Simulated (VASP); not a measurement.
These are PBE GGA, VASP's PBE PAW potentials (set 64) (plane waves; VASP) values and carry that method's errors.

Input for VASP

POSCAR:
```
ZnCu2SnS4
1
   -2.7415540000     2.7415540000     5.4736230000
    2.7415540000    -2.7415540000     5.4736230000
    2.7415540000     2.7415540000    -5.4736230000
Cu Zn Sn S
2 1 1 4
Direct
  0.0000000000   0.0000000000   0.0000000000
  0.7500000000   0.2500000000   0.5000000000
  0.2500000000   0.7500000000   0.5000000000
  0.5000000000   0.5000000000   0.0000000000
  0.3716100000   0.8844100000   0.9996000000
  0.1155900000   0.1151900000   0.4872000000
  0.8848100000   0.3720100000   0.0004000000
  0.6279900000   0.6283900000   0.5128000000
```

INCAR:
```
# general
SYSTEM   =  ZnCu2SnS4
PREC     =  Accurate
ENCUT    =  300   # plane-wave cut-off (eV)
LREAL    =  .False.   # projection in real space or not
LASPH    =  .True.   # aspherical one-centre terms

# electronic loop
EDIFF    =  1E-6
NELM     =  100
ALGO     =  Normal   # blocked Davidson
LMAXMIX  =  4

# smearing
ISMEAR   =  -1
SIGMA    =  0.1   # width (eV)

# functional
GGA      =  PE   # PBE

# ions
ISIF     =  2

# output
LWAVE    =  .False.
LCHARG   =  .False.
```

File KPOINTS:
```
Automatic mesh
0
Gamma
6 6 6
0 0 0
```

POTCAR, in this order: Cu Zn Sn_d S (PBE.64 set). Program: vasp_std.

Unless said otherwise, spin-orbit coupling is left out, though it shifts the bands of the heavy elements here.

Question: Estimate the energy per atom (σ→0) and the largest force.

Answer: 
The energy per atom (σ→0) comes out as -4.066 eV/atom and the largest force comes out as 0.00943 Ha/bohr.

### OSZICAR
```
...
DAV:  11    -0.325336425490E+02   -0.13998E-02   -0.17078E-02  4976   0.204E+00    0.223E-01
DAV:  12    -0.325340203865E+02   -0.37784E-03   -0.20415E-03  4848   0.878E-01    0.685E-02
DAV:  13    -0.325341489470E+02   -0.12856E-03   -0.65183E-04  4688   0.309E-01    0.400E-02
DAV:  14    -0.325341275880E+02    0.21359E-04   -0.20253E-04  4664   0.265E-01    0.150E-02
DAV:  15    -0.325341367114E+02   -0.91234E-05   -0.35107E-05  4464   0.664E-02    0.737E-03
DAV:  16    -0.325341394230E+02   -0.27117E-05   -0.45647E-06  3248   0.162E-02    0.251E-03
DAV:  17    -0.325341397055E+02   -0.28244E-06   -0.70268E-07  2408   0.134E-02
   1 F= -.32534140E+02 E0= -.32531488E+02  d E =-.530344E-02
```

The structure comes from a measured ZnCu2SnS4 entry of the Crystallography Open Database, whose conditions weren't checked. The cell was scaled from the entry's and not relaxed at this level. The run is one of a series of settings (KPOINTS 6×6×6 Γ-centred mesh against the base run), some of them coarse on purpose.
